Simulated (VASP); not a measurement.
Cost and result of VASP (PAW) for the lattice constant a of InN (wurtzite). Static lattice. The cost counts the five points of the equation of state, each on the mesh and cut-off of its row, so the ratios hold those differences too. With PBE it took about 7 core-minutes. The timings are rough (shared machines, no repeats); factors under 2 mean little.

```json
[
 {"level": "PBEsol", "k-mesh": "10×10×6", "cut-off (eV)": "520", "lattice constant a (Å)": "(withheld)", "cost over PBE": "within a factor of 2"},
 {"level": "LDA", "k-mesh": "10×10×6", "cut-off (eV)": "520", "lattice constant a (Å)": "3.508", "cost over PBE": "within a factor of 2"},
 {"level": "PBE", "k-mesh": "10×10×6", "cut-off (eV)": "520", "lattice constant a (Å)": "3.584", "cost over PBE": "reference"},
 {"level": "r2SCAN", "k-mesh": "7×7×4", "cut-off (eV)": "520", "lattice constant a (Å)": "3.552", "cost over PBE": "within a factor of 2"},
 {"level": "SCAN", "k-mesh": "10×10×6", "cut-off (eV)": "520", "lattice constant a (Å)": "(withheld)", "cost over PBE": "(withheld)"}
]
```

### Question
Fill in the missing entries.

### Answer

- PBEsol, lattice constant a (Å): 3.540
- SCAN, lattice constant a (Å): 3.546
- SCAN, cost over PBE: about 4 times

Left out are levels that failed, ran on another kind of processor or have no fit band path; at most nine are shown.

The compound is InN in the wurtzite structure.
